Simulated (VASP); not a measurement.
Input:

```yaml
crystal:
  lattice:
    - [1.85174, -3.19136, 0.00000]
    - [1.85174, 3.19136, 0.00000]
    - [0.00000, 0.00000, 5.98567]
  atoms:
    - { symbol: Zr, position: [0.00000, 0.00000, 0.00000] }
    - { symbol: Se, position: [0.33333, 0.66667, 0.25500] }
    - { symbol: Se, position: [0.68448, 0.35115, 0.74500] }
```

Computed with PBE GGA, VASP's PBE PAW potentials (set 64) (plane waves; VASP). Numerical set-up: 400 eV cut-off, 6×6×4 Γ-centred mesh, Gaussian smearing of 0.050 eV, potentials Zr_sv Se.

Problem. Estimate the energy per atom (σ→0), pressure.

Solution. 
```
Property                               Result
---------------------  ----------------------
energy per atom (σ→0)  -622.4 kJ/mol of atoms
pressure                             9.22 GPa
```

The compound is ZrSe2 in the 1T layered structure. The cell was not relaxed at this level, atoms are displaced from their ideal sites.
